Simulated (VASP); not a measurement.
Calculation: PBE GGA with D3 dispersion (Becke-Johnson damping), VASP's PBE PAW potentials (set 64) (plane waves; VASP).

A VASP calculation is set up with these files.

**KPOINTS**
```
kpoints
0
G
 12 12 1
0 0 0
```

### INCAR
```
SYSTEM = PbI2 monolayer
PREC = Accurate; ENCUT = 400; LREAL = .False.
LASPH = .True.
EDIFF = 1E-6; NELM = 100; ALGO = Normal
LMAXMIX = 4
ISMEAR = 0; SIGMA = 0.05
GGA = PE; IVDW = 12
IBRION = 2; NSW = 30; ISIF = 2
EDIFFG = -0.02
LWAVE = .False.; LCHARG = .False.
```

### POSCAR
```
PbI2 monolayer
1
    4.7257307061     0.0000000000     0.0000000000
   -2.3628653531     4.0926030120     0.0000000000
    0.0000000000     0.0000000000    19.8807943081
I Pb
2 1
Direct
  0.6666670000   0.3333330000   0.4041712097
  0.3333330000   0.6666670000   0.5958287903
  0.0000000000   0.0000000000   0.5000000000
```

POTCAR, in this order: I Pb_d (PBE.64 set). Program: vasp_std.

The resulting files:

**OSZICAR**
```
       N       E                     dE             d eps       ncg     rms          rms(c)
DAV:   1     0.219382779094E+03    0.21938E+03   -0.89710E+03   756   0.927E+02
DAV:   2     0.163314036206E+02   -0.20305E+03   -0.19938E+03   890   0.270E+02
DAV:   3    -0.792474246768E+01   -0.24256E+02   -0.24169E+02   838   0.105E+02
DAV:   4    -0.886089108847E+01   -0.93615E+00   -0.93543E+00   962   0.299E+01
DAV:   5    -0.887131406536E+01   -0.10423E-01   -0.10423E-01  1002   0.244E+00    0.297E+00
DAV:   6    -0.859845585325E+01    0.27286E+00   -0.70631E-01   822   0.546E+00    0.203E+00
DAV:   7    -0.859013262041E+01    0.83232E-02   -0.27823E-01   806   0.260E+00    0.999E-01
DAV:   8    -0.859186007169E+01   -0.17275E-02   -0.38253E-02   722   0.169E+00    0.290E-01
DAV:   9    -0.859202821045E+01   -0.16814E-03   -0.48734E-03   756   0.516E-01    0.117E-01
DAV:  10    -0.859232989879E+01   -0.30169E-03   -0.75130E-04   714   0.230E-01    0.365E-02
DAV:  11    -0.859252102346E+01   -0.19112E-03   -0.84465E-05   852   0.566E-02    0.172E-02
DAV:  12    -0.859263831703E+01   -0.11729E-03   -0.27482E-05   846   0.286E-02    0.675E-03
DAV:  13    -0.859270820438E+01   -0.69887E-04   -0.55778E-06   784   0.123E-02    0.472E-03
DAV:  14    -0.859281764308E+01   -0.10944E-03   -0.15564E-05   618   0.149E-02    0.380E-03
DAV:  15    -0.859285539891E+01   -0.37756E-04   -0.40482E-06   714   0.749E-03    0.182E-03
DAV:  16    -0.859286681803E+01   -0.11419E-04   -0.65246E-07   680   0.300E-03    0.956E-04
DAV:  17    -0.859287185229E+01   -0.50343E-05   -0.28393E-07   650   0.182E-03    0.234E-04
DAV:  18    -0.859287299419E+01   -0.11419E-05   -0.40203E-08   498   0.102E-03    0.485E-04
DAV:  19    -0.859287347414E+01   -0.47995E-06   -0.24386E-08   462   0.578E-04
   1 F= -.91884022E+01 E0= -.91884022E+01  d E =-.918840E+01
       N       E                     dE             d eps       ncg     rms          rms(c)
DAV:   1    -0.859757951197E+01   -0.47065E-02   -0.32624E-01   684   0.228E+00    0.208E-01
DAV:   2    -0.859875316716E+01   -0.11737E-02   -0.13340E-02   690   0.609E-01    0.611E-02
DAV:   3    -0.859874398488E+01    0.91823E-05   -0.32551E-04   826   0.132E-01    0.505E-02
DAV:   4    -0.859873552897E+01    0.84559E-05   -0.29326E-05   820   0.313E-02    0.253E-02
DAV:   5    -0.859873603481E+01   -0.50583E-06   -0.13830E-05   772   0.189E-02    0.675E-03
DAV:   6    -0.859873666973E+01   -0.63492E-06   -0.16103E-06   568   0.768E-03
   2 F= -.91963182E+01 E0= -.91963182E+01  d E =-.791591E-02
       N       E                     dE             d eps       ncg     rms          rms(c)
DAV:   1    -0.859864281438E+01    0.93220E-04   -0.29336E+00   684   0.684E+00    0.651E-01
DAV:   2    -0.860923033043E+01   -0.10588E-01   -0.12046E-01   684   0.182E+00    0.181E-01
DAV:   3    -0.860916726834E+01    0.63062E-04   -0.29167E-03   842   0.401E-01    0.149E-01
DAV:   4    -0.860907761183E+01    0.89657E-04   -0.24931E-04   820   0.917E-02    0.760E-02
DAV:   5    -0.860906875895E+01    0.88529E-05   -0.13714E-04   784   0.584E-02    0.206E-02
DAV:   6    -0.860907233359E+01   -0.35746E-05   -0.17347E-05   716   0.244E-02    0.110E-02
DAV:   7    -0.860907426133E+01   -0.19277E-05   -0.14980E-06   516   0.841E-03    0.745E-03
DAV:   8    -0.860907634761E+01   -0.20863E-05   -0.63708E-07   462   0.571E-03    0.389E-03
DAV:   9    -0.860907711916E+01   -0.77155E-06   -0.10482E-07   426   0.256E-03
   3 F= -.92128670E+01 E0= -.92128670E+01  d E =-.244648E-01
       N       E                     dE             d eps       ncg     rms          rms(c)
DAV:   1    -0.855217163150E+01    0.56905E-01   -0.11681E+01   684   0.137E+01    0.143E+00
DAV:   2    -0.859615089632E+01   -0.43979E-01   -0.49870E-01   684   0.363E+00    0.383E-01
DAV:   3    -0.859599270246E+01    0.15819E-03   -0.11677E-02   838   0.815E-01    0.320E-01
DAV:   4    -0.859559945990E+01    0.39324E-03   -0.93549E-04   842   0.179E-01    0.169E-01
DAV:   5    -0.859552504295E+01    0.74417E-04   -0.70574E-04   872   0.130E-01    0.461E-02
DAV:   6    -0.859553393283E+01   -0.88899E-05   -0.94195E-05   708   0.531E-02    0.212E-02
DAV:   7    -0.859553977750E+01   -0.58447E-05   -0.89710E-06   828   0.215E-02    0.107E-02
DAV:   8    -0.859554547217E+01   -0.56947E-05   -0.40192E-06   578   0.106E-02    0.713E-03
DAV:   9    -0.859554881807E+01   -0.33459E-05   -0.46687E-07   528   0.657E-03    0.526E-03
DAV:  10    -0.859555174579E+01   -0.29277E-05   -0.21047E-07   614   0.232E-03    0.223E-03
DAV:  11    -0.859555455138E+01   -0.28056E-05   -0.28577E-07   632   0.210E-03    0.128E-03
DAV:  12    -0.859555560756E+01   -0.10562E-05   -0.85490E-08   560   0.110E-03    0.148E-03
DAV:  13    -0.859555592355E+01   -0.31599E-06   -0.49991E-08   494   0.791E-04
   4 F= -.92118373E+01 E0= -.92118373E+01  d E =-.234351E-01
       N       E                     dE             d eps       ncg     rms          rms(c)
DAV:   1    -0.859599444544E+01   -0.43884E-03   -0.32658E+00   684   0.726E+00    0.636E-01
DAV:   2    -0.860877826037E+01   -0.12784E-01   -0.14290E-01   694   0.199E+00    0.206E-01
DAV:   3    -0.860862488308E+01    0.15338E-03   -0.34085E-03   832   0.422E-01    0.172E-01
DAV:   4    -0.860851853919E+01    0.10634E-03   -0.33492E-04   860   0.102E-01    0.841E-02
DAV:   5    -0.860850079625E+01    0.17743E-04   -0.12601E-04   904   0.607E-02    0.226E-02
DAV:   6    -0.860850728536E+01   -0.64891E-05   -0.16332E-05   726   0.217E-02    0.156E-02
DAV:   7    -0.860851030070E+01   -0.30153E-05   -0.19608E-06   562   0.865E-03    0.138E-02
DAV:   8    -0.860851627348E+01   -0.59728E-05   -0.12845E-06   572   0.731E-03    0.638E-03
DAV:   9    -0.860851890069E+01   -0.26272E-05   -0.37102E-07   474   0.335E-03    0.302E-03
DAV:  10    -0.860852190219E+01   -0.30015E-05   -0.14674E-07   572   0.232E-03    0.146E-03
DAV:  11    -0.860852473021E+01   -0.28280E-05   -0.98776E-08   536   0.123E-03    0.254E-04
DAV:  12    -0.860852686707E+01   -0.21369E-05   -0.77009E-08   576   0.967E-04    0.614E-04
DAV:  13    -0.860852739831E+01   -0.53124E-06   -0.84267E-09   434   0.410E-04
   5 F= -.92182000E+01 E0= -.92182000E+01  d E =-.297977E-01
```

**OUTCAR**
```
------------------------ aborting loop because EDIFF is reached ----------------------------------------
 Edisp (eV)   -0.60967
  FORCE on cell =-STRESS in cart. coord.  units (eV):
  Direction    XX          YY          ZZ          XY          YZ          ZX
  --------------------------------------------------------------------------------------
  Total      -0.80622    -0.80622    -0.03908     0.00000     0.00000     0.00000
  in kB      -3.35938    -3.35938    -0.16284     0.00000     0.00000     0.00000
  external pressure =       -2.29 kB  Pullay stress =        0.00 kB
  volume of cell :      384.51
      direct lattice vectors                 reciprocal lattice vectors
     4.725730706  0.000000000  0.000000000     0.211607487  0.122171635  0.000000000
    -2.362865353  4.092603012  0.000000000     0.000000000  0.244343269  0.000000000
     0.000000000  0.000000000 19.880794308     0.000000000  0.000000000  0.050299801
 POSITION                                       TOTAL-FORCE (eV/Angst)
 -----------------------------------------------------------------------------------
      2.36287      1.36420      8.13300         0.000000     -0.000000      0.002727
     -0.00000      2.72840     11.74779        -0.000000      0.000000     -0.002727
      0.00000      0.00000      9.94040        -0.000000      0.000000      0.000000
 -----------------------------------------------------------------------------------
    total drift:                               -0.000000      0.000000      0.000000
  FREE ENERGIE OF THE ION-ELECTRON SYSTEM (eV)
  ---------------------------------------------------
  free  energy   TOTEN  =        -9.2181999691 eV

  energy  without entropy=       -9.2181999691  energy(sigma->0) =       -9.21819997

 reached required accuracy - stopping structural energy minimisation
```
(Selected blocks of OUTCAR.)

### CONTCAR
```
PbI2 monolayer
   1.00000000000000
     4.7257307061000002    0.0000000000000000    0.0000000000000000
    -2.3628653531000001    4.0926030119999997    0.0000000000000000
     0.0000000000000000    0.0000000000000000   19.8807943081000005
  I               Pb
     2     1
Direct
     0.6666669999999968    0.3333330000000032    0.4090884989720455
     0.3333330000000032    0.6666669999999968    0.5909115010279545
     0.0000000000000000    0.0000000000000000    0.5000000000000000
```

The cell holds a wide vacuum, so values per volume refer to the whole cell.

The cell is a sheet with vacuum, built from a generated structure.
